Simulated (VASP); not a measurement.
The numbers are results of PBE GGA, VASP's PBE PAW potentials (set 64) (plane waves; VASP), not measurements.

A VASP calculation is set up with these files.

### POSCAR
```
AuZn
1
    3.1968130000     0.0000000000     0.0000000000
    0.0000000000     3.0925390000     0.0000000000
    0.0000000000     0.0000000000     3.2034120000
Zn Au
1 1
Direct
  0.5000000000   0.5000000000   0.5000000000
  0.0251430000   0.0000000000   0.0000000000
```

### INCAR
```
SIGMA=0.1   ! width (eV)
PREC=Accurate
LWAVE=.FALSE.
NELM=100
GGA=PE   ! PBE
LREAL=.FALSE.   ! projection in real space or not
LCHARG=.FALSE.
ENCUT=400   ! plane-wave cut-off (eV)
LMAXMIX=6
LASPH=.TRUE.
EDIFF=1E-6   ! SCF stop (eV)
ALGO=Normal
ISMEAR=1   ! Methfessel-Paxton
ISIF=2   ! forces and stress, cell fixed
SYSTEM=AuZn
```

File KPOINTS:
```
Automatic mesh
0
Gamma
10 11 10
0 0 0
```

POTCAR, in this order: Zn Au (PBE.64 set). Program: vasp_std.

The resulting files:

### OSZICAR
```
       N       E                     dE             d eps       ncg     rms          rms(c)
DAV:   1     0.108467383727E+03    0.10847E+03   -0.10048E+04  6711   0.165E+03
DAV:   2    -0.188063248472E+01   -0.11035E+03   -0.10694E+03  6760   0.302E+02
DAV:   3    -0.516330532194E+01   -0.32827E+01   -0.32724E+01  7971   0.627E+01
DAV:   4    -0.518235608193E+01   -0.19051E-01   -0.19050E-01  7481   0.413E+00
DAV:   5    -0.518258118195E+01   -0.22510E-03   -0.22510E-03  8104   0.459E-01    0.826E+00
DAV:   6    -0.476645429236E+01    0.41613E+00   -0.14463E+00  6606   0.143E+01    0.527E+00
DAV:   7    -0.474101121344E+01    0.25443E-01   -0.34734E-02  9001   0.410E+00    0.281E+00
DAV:   8    -0.473283907258E+01    0.81721E-02   -0.97999E-03  7645   0.116E+00    0.142E-01
DAV:   9    -0.473286234168E+01   -0.23269E-04   -0.38679E-04  7218   0.242E-01    0.737E-02
DAV:  10    -0.473287246012E+01   -0.10118E-04   -0.48256E-05  8170   0.117E-01    0.167E-02
DAV:  11    -0.473287277157E+01   -0.31145E-06   -0.11890E-05  7278   0.851E-02    0.454E-03
DAV:  12    -0.473287260579E+01    0.16578E-06   -0.50716E-07  3611   0.218E-02
   1 F= -.47328726E+01 E0= -.47328654E+01  d E =-.214991E-04
```

OUTCAR:
```
------------------------ aborting loop because EDIFF is reached ----------------------------------------
  FORCE on cell =-STRESS in cart. coord.  units (eV):
  Direction    XX          YY          ZZ          XY          YZ          ZX
  --------------------------------------------------------------------------------------
  Total        0.4976253      0.6131998      0.5143503      0.0000000      0.0000000      0.0000000
  in kB       25.1749055     31.0218249     26.0210221      0.0000000      0.0000000      0.0000000
  external PRESSURE =      27.4059175 kB  Pullay stress =       0.0000000 kB
  volume of cell :       31.67
      direct lattice vectors                 reciprocal lattice vectors
     3.196813000  0.000000000  0.000000000     0.312811541  0.000000000  0.000000000
     0.000000000  3.092539000  0.000000000     0.000000000  0.323358897  0.000000000
     0.000000000  0.000000000  3.203412000     0.000000000  0.000000000  0.312167152
 POSITION                                       TOTAL-FORCE (eV/Angst)
 -----------------------------------------------------------------------------------
      1.59841      1.54627      1.60171         0.285997      0.000000      0.000000
      0.08038      0.00000      0.00000        -0.285997      0.000000      0.000000
 -----------------------------------------------------------------------------------
    total drift:                                0.000064      0.000000     -0.000000
  FREE ENERGIE OF THE ION-ELECTRON SYSTEM (eV)
  ---------------------------------------------------
  free  energy   TOTEN  =        -4.7328726058 eV

  energy  without entropy=       -4.7328511067  energy(sigma->0) =       -4.73286544
```
(Selected blocks of OUTCAR.)

The compound is AuZn in the CsCl type structure. The cell was not relaxed at this level, atoms are displaced from their ideal sites. The electron count is odd and the run is not spin-polarised, which forces a metal.
